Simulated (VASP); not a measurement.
A 71-atom supercell of AlN (wurtzite) holds Al vacancy in charge state -2. It is relaxed twice, with the total moment held at 1 and at 3 μB. The numbers are results of PBE GGA, VASP's PBE PAW potentials (set 64) (plane waves; VASP), not measurements. Numerical set-up: PREC = Normal, LREAL = Auto, ISYM = 0, NELECT = 287.0, EDIFF = 1E-5, 400 eV cut-off, 1×1×1 Γ-centred mesh, Gaussian smearing of 0.050 eV, potentials Al N.

The cell is charged, with a uniform compensating background. The supercell is sampled at Γ alone, which is coarse: total energies, pressure and levels can be off, energies of defects by several tenths of an eV.

Task: Which spin state lies lower, and by how much?

Result: The state with 1 μB lies lower, by 2.93 eV. At this charge the vacancy has only one hole, so 3 μB needs an electron lifted from the filled levels to the conduction band. The difference is mostly the cost of that excitation, not an exchange splitting between vacancy levels. In the 1 μB state, PBE with smearing spreads the hole over two half-filled levels.

The cell is a supercell with a defect, built from AlN (wurtzite).
